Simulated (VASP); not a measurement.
A convergence study with VASP on ZnTe (zinc blende): one setting is varied, all else stays as given below, so the limit is that of these other settings. Each run relaxes cell and ions from the cell shown. The basis is that of the starting cell, so low cut-offs carry a Pulay error.

```
CELL_PARAMETERS angstrom
      0.00000     3.05000     3.05000
      3.05000     0.00000     3.05000
      3.05000     3.05000     0.00000
ATOMIC_POSITIONS crystal
  Zn 0.00000 0.00000 0.00000
  Te 0.25000 0.25000 0.25000
```

All values below come from PBE GGA, VASP's PBE PAW potentials (set 64) (plane waves; VASP 6.6.1). The tightest run used: 700 eV cut-off, 6×6×6 Γ-centred mesh, Gaussian smearing of 0.050 eV, potentials Zn Te.

Unless said otherwise, spin-orbit coupling is left out, though it shifts the bands of the heavy elements here. Gaps are read on the run's mesh, which can miss a band edge.

Question: The settings run are ENCUT = 200; ENCUT = 250; ENCUT = 300; ENCUT = 350; ENCUT = 400; ENCUT = 450; ENCUT = 500; ENCUT = 550; ENCUT = 600; ENCUT = 650; ENCUT = 700. From which on does the relaxed volume stay within 0.1 Å³/atom of the tightest run?

Answer: From ENCUT = 450 on: it is off by 0.053 there and by no more than 0.1 in any finer run, while ENCUT = 400 is off by 0.121.
```json
[
 {"setting": "ENCUT = 200", "relaxed volume (Å³/atom)": "24.594", "E (eV/atom)": "-2.6129", "gap on the mesh (eV)": "1.969", "plane waves": "375", "difference judged (Å³/atom)": "4.966"},
 {"setting": "ENCUT = 250", "relaxed volume (Å³/atom)": "28.141", "E (eV/atom)": "-2.5734", "gap on the mesh (eV)": "1.294", "plane waves": "531", "difference judged (Å³/atom)": "1.419"},
 {"setting": "ENCUT = 300", "relaxed volume (Å³/atom)": "29.496", "E (eV/atom)": "-2.5896", "gap on the mesh (eV)": "1.067", "plane waves": "692", "difference judged (Å³/atom)": "0.064"},
 {"setting": "ENCUT = 350", "relaxed volume (Å³/atom)": "29.474", "E (eV/atom)": "-2.5889", "gap on the mesh (eV)": "1.072", "plane waves": "869", "difference judged (Å³/atom)": "0.085"},
 {"setting": "ENCUT = 400", "relaxed volume (Å³/atom)": "29.438", "E (eV/atom)": "-2.5883", "gap on the mesh (eV)": "1.080", "plane waves": "1056", "difference judged (Å³/atom)": "0.121"},
 {"setting": "ENCUT = 450", "relaxed volume (Å³/atom)": "29.507", "E (eV/atom)": "-2.5894", "gap on the mesh (eV)": "1.070", "plane waves": "1247", "difference judged (Å³/atom)": "0.053"},
 {"setting": "ENCUT = 500", "relaxed volume (Å³/atom)": "29.557", "E (eV/atom)": "-2.5901", "gap on the mesh (eV)": "1.063", "plane waves": "1459", "difference judged (Å³/atom)": "0.003"},
 {"setting": "ENCUT = 550", "relaxed volume (Å³/atom)": "29.562", "E (eV/atom)": "-2.5901", "gap on the mesh (eV)": "1.062", "plane waves": "1687", "difference judged (Å³/atom)": "0.003"},
 {"setting": "ENCUT = 600", "relaxed volume (Å³/atom)": "29.554", "E (eV/atom)": "-2.5899", "gap on the mesh (eV)": "1.063", "plane waves": "1917", "difference judged (Å³/atom)": "0.006"},
 {"setting": "ENCUT = 650", "relaxed volume (Å³/atom)": "29.553", "E (eV/atom)": "-2.5899", "gap on the mesh (eV)": "1.063", "plane waves": "2158", "difference judged (Å³/atom)": "0.007"},
 {"setting": "ENCUT = 700", "relaxed volume (Å³/atom)": "29.560", "E (eV/atom)": "-2.5900", "gap on the mesh (eV)": "1.062", "plane waves": "2421", "difference judged (Å³/atom)": "0.000"}
]
```

Left out are rungs that failed or repeat a setting and relaxations that didn't move; long series are thinned to 24 rows.

The compound is ZnTe in the zinc blende structure.
